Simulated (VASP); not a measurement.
VASP runs on Ir (space group Fm-3m) share one base input (PBE GGA, plane waves, VASP's PBE PAW potentials (set 64)) and change the settings named in each case.

**POSCAR**
```
Ir
1
    0.0000000000     1.9130910000     1.9130910000
    1.9130910000     0.0000000000     1.9130910000
    1.9130910000     1.9130910000     0.0000000000
Ir
1
Direct
  0.0000000000   0.0000000000   0.0000000000
```

**KPOINTS**
```
Automatic mesh
0
Gamma
12 12 12
0 0 0
```

INCAR:
```
# general
SYSTEM =Ir
PREC   =Accurate
ENCUT  =300
LREAL  =.FALSE.
LASPH  =.TRUE.

# electronic loop
EDIFF  =1E-6
NELM   =100
ALGO   =Normal
LMAXMIX=6

# smearing
ISMEAR =1
SIGMA  =0.272

# functional
GGA    =PE

# ions
ISIF   =2

# output
LWAVE  =.FALSE.
LCHARG =.FALSE.
```

POTCAR, in this order: Ir (PBE.64 set). Program: vasp_std.

| change | E(σ→0) (eV/atom) | pressure (GPa) | −TS (eV) |
|---|---|---|---|
| base run | -8.8479 | 12.39 | 0.0048 |
| EDIFF = 1E-09, ENCUT = 420, KPOINTS 17×17×17 Γ-centred mesh | -8.8295 | 13.74 | 0.0028 |
| EDIFF = 1E-04, ENCUT = 180, KPOINTS 1×1×1 Γ-centred mesh | -17.6503 | -105.88 | -0.1122 |
| ENCUT = 210, GGA removed, ISMEAR = -1, KPOINTS 8×8×8 Γ-centred mesh, POTCAR Ir (LDA.64 set) | -10.2727 | -1.88 | -0.2765 |
| ENCUT = 150, GGA removed, SIGMA = 0.2, KPOINTS 2×2×2 Γ-centred mesh shifted by (0.5, 0.5, 0.5), POTCAR Ir (LDA.64 set) | -10.4911 | -168.51 | 0.0058 |
| EDIFF = 1E-04, ENCUT = 240, ISMEAR = 0, KPOINTS 6×6×6 Γ-centred mesh | -8.7707 | 14.83 | -0.0454 |
| ENCUT = 150, KPOINTS 8×8×8 Γ-centred mesh shifted by (0.5, 0.5, 0.5) | -8.4499 | -127.19 | -0.0073 |
 Energies of different potentials or functionals have different zeros.  Unless said otherwise, spin-orbit coupling is left out, though it shifts the bands of the heavy elements here. At 300 eV the pressure can carry a Pulay error. The runs with lower cutoffs and coarser k-meshes aren't converged: the large negative pressures at 150 eV come mostly from the too small basis (Pulay stress), not from the crystal, and the very low energy on the 1×1×1 mesh comes from sampling Γ alone.

Left out are runs that ran out of time, are held back, or changed the cell or the kind of run, fixed moments of cells without a moment, rows past the twelfth, gaps on odd meshes, pressures of charged cells and columns that move by less than the noise.

The structure comes from a computed database's Ir entry; how it stands against other phases isn't given here. The cell was not relaxed at this level, its lattice was scaled by up to 2.5 %.
